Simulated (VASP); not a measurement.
Method: PBEsol GGA, VASP's PBE PAW potentials (set 64) (plane waves; VASP).

VASP input:

INCAR:
```
ALGO = Normal
EDIFF = 1E-7
ENCUT = 520
GGA = PS
ICHARG = 11
ISMEAR = 0
LASPH = .TRUE.
LCHARG = .FALSE.
LMAXMIX = 6
LORBIT = 11
LREAL = .FALSE.
LWAVE = .FALSE.
NELM = 100
PREC = Accurate
SIGMA = 0.05
SYSTEM = Pt
```

POSCAR:
```
Pt
1.9575660
  0.0000000000   1.0000000993   1.0000000993
  1.0000000993   0.0000000000   1.0000000993
  1.0000000993   1.0000000993   0.0000000000
Pt
1
Cartesian
  0.0000000000   0.0000000000   0.0000000000
```

### KPOINTS
```
k-points along high-symmetry lines
15
Line-mode
Reciprocal
  0.000000   0.000000   0.000000 ! GAMMA
  0.500000   0.000000   0.500000 ! X

  0.500000   0.000000   0.500000 ! X
  0.625000   0.250000   0.625000 ! U

  0.375000   0.375000   0.750000 ! K
  0.000000   0.000000   0.000000 ! GAMMA

  0.000000   0.000000   0.000000 ! GAMMA
  0.500000   0.500000   0.500000 ! L

  0.500000   0.500000   0.500000 ! L
  0.500000   0.250000   0.750000 ! W

  0.500000   0.250000   0.750000 ! W
  0.500000   0.000000   0.500000 ! X
```

POTCAR, in this order: Pt (PBE.64 set). Program: vasp_std. Read from the step before: CHGCAR.

What VASP printed:

File OSZICAR:
```
       N       E                     dE             d eps       ncg     rms          rms(c)
DAV:   1     0.392304482859E+02    0.39230E+02   -0.55828E+03  1645   0.104E+03
DAV:   2    -0.635946542357E+01   -0.45590E+02   -0.43547E+02  1740   0.191E+02
DAV:   3    -0.678324740980E+01   -0.42378E+00   -0.41424E+00  1869   0.183E+01
DAV:   4    -0.678501682223E+01   -0.17694E-02   -0.17692E-02  1822   0.121E+00
DAV:   5    -0.678503248587E+01   -0.15664E-04   -0.15664E-04  1874   0.103E-01
DAV:   6    -0.678503265554E+01   -0.16967E-06   -0.16886E-06  1884   0.964E-03
DAV:   7    -0.678503265703E+01   -0.14898E-08   -0.18548E-08  1862   0.944E-04
   1 F= -.67850327E+01 E0= -.67845962E+01  d E =-.872897E-03
```

File OUTCAR:
```
 val. band max:       11.3893950436   @ k =   0.5179   0.0357   0.5179

 cond. band min:      11.4061887421   @ k =   0.5804   0.1607   0.5804



 k-point     1 :       0.0000    0.0000    0.0000
  band No.  band energies     occupation
      1       0.8416      2.00000
      2       7.3583      2.00000
      3       7.3583      2.00000
      4       7.3583      2.00000
      5       9.5568      2.00000
      6       9.5568      2.00000
      7      25.8053      0.00000
      8      30.7935      0.00000
      9      30.7935      0.00000

 k-point     2 :       0.0357    0.0000    0.0357
  band No.  band energies     occupation
      1       0.9109      2.00000
      2       7.3115      2.00000
      3       7.3942      2.00000
      4       7.3942      2.00000
      5       9.5047      2.00000
      6       9.5753      2.00000
      7      25.9157      0.00000
      8      30.5646      0.00000
      9      30.8110      0.00000

 k-point     3 :       0.0714    0.0000    0.0714
  band No.  band energies     occupation
      1       1.1167      2.00000
      2       7.1758      2.00000
      3       7.5014      2.00000
      4       7.5014      2.00000
      5       9.3537      2.00000
      6       9.6301      2.00000
      7      26.2405      0.00000
      8      30.0631      0.00000
      9      30.8450      0.00000

 k-point     4 :       0.1071    0.0000    0.1071
  band No.  band energies     occupation
      1       1.4523      2.00000
      2       6.9643      2.00000
      3       7.6789      2.00000
      4       7.6789      2.00000
      5       9.1194      2.00000
      6       9.7192      2.00000
      7      26.7616      0.00000
      8      29.5472      0.00000
      9      30.8338      0.00000

 k-point     5 :       0.1429    0.0000    0.1429
  band No.  band energies     occupation
      1       1.9045      2.00000
      2       6.6958      2.00000
      3       7.9244      2.00000
      4       7.9244      2.00000
...
```

The density is held fixed in this step, so its total energy and stress have no physical meaning. Unless said otherwise, spin-orbit coupling is left out, though it shifts the bands of the heavy elements here.

Pt is a metal: the "val. band max" and "cond. band min" printed are only the highest filled and lowest empty levels among the points on this path, not the edges of a gap. The occupations too are set from these path points alone, so the Fermi level should be taken from the self-consistent run on a full mesh.

The crystal is Pt in the fcc structure. It was relaxed first.
